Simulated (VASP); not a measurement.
A convergence study with VASP on SiC (zinc blende): one setting is varied, all else stays as given below, so the limit is that of these other settings.

```
CSi
1.0
    0.00000     2.18000     2.18000
    2.18000     0.00000     2.18000
    2.18000     2.18000     0.00000
Si C
1 1
Direct
  0.00000   0.00000   0.00000
  0.25000   0.25000   0.25000
```

The numbers are results of LDA (Ceperley-Alder, Perdew-Zunger), VASP's LDA PAW potentials (set 64) (plane waves; VASP), not measurements. The tightest run used: 700 eV cut-off, 20×20×20 Γ-centred mesh, Gaussian smearing of 0.050 eV, potentials Si C.

| setting | E (eV/atom) | pressure (GPa) | irreducible k-points |
|---|---|---|---|
| 1×1×1 mesh | 0.9088 | 35.41 | 1 |
| 2×2×2 mesh | -7.0658 | 3.77 | 3 |
| 3×3×3 mesh | -8.0674 | -3.02 | 4 |
| 4×4×4 mesh | -8.2576 | -4.15 | 8 |
| 5×5×5 mesh | -8.3035 | -4.41 | 10 |

Q: These are the cheaper rows. Estimate the results at 20×20×20 mesh, and how far the last row shown lies from them.

A: 
| quantity | tightest run | last row shown is off by |
|---|---|---|
| E (eV/atom) | -8.3215 | 0.0180 |
| pressure (GPa) | -4.53 | 0.12 |

The compound is SiC in the zinc blende structure. The cell was not relaxed at this level.
